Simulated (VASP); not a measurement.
Input:

```
SnSe2
1.0
    1.93632    -3.35380     0.00000
    1.93632     3.35380     0.00000
    0.00000     0.00000     6.89552
Sn Se
1 2
Direct
  0.00000   0.00000   0.00000
  0.33333   0.66667   0.23132
  0.68158   0.31842   0.76868
```

Method: PBE GGA, VASP's PBE PAW potentials (set 64) (plane waves; VASP). Settings: 480 eV cut-off, 6×6×4 Γ-centred mesh, Gaussian smearing of 0.050 eV, potentials Sn_d Se.

Without a dispersion term in the relaxation, distances and binding between the weakly bound layers, chains or molecules are unreliable, and so is what depends on them.

Predict the energy per atom (σ→0), largest force.

The energy per atom (σ→0) comes out as -3.950 eV/atom. The largest force comes out as 0.313 eV/Å.

Only differences to runs with the same potentials and settings are physical.

The compound is SnSe2 in the 1T layered structure. This cell was strained or had an atom moved on purpose.
